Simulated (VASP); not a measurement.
**ZrN (space group Fm-3m): computed properties**

These are r2SCAN+rVV10, VASP's PBE PAW potentials (set 64) (plane waves; VASP) values and carry that method's errors.

```yaml
space_group: Fm-3m (225)
cell: a = 4.580 Å, b = 4.580 Å, c = 4.580 Å, α = 90.00°, β = 90.00°, γ = 90.00°
volume_per_atom: 12.01 Å³/atom
band gap (over mesh and band path): none (metal, semimetal or under 0.01 eV)
density: 7.27 g/cm³
```

```
CELL_PARAMETERS angstrom
      0.00000     2.29015     2.29015
      2.29015     0.00000     2.29015
      2.29015     2.29015     0.00000
ATOMIC_POSITIONS crystal
  N  0.00000 0.00000 0.00000
  Zr 0.50000 0.50000 0.50000
```

The structure comes from a measured ZrN entry (Fm-3m) of the Crystallography Open Database, whose conditions weren't checked. It was relaxed first. Symmetry was kept, so distortions that lower it aren't found. The electron count is odd and the run is not spin-polarised, which forces a metal.
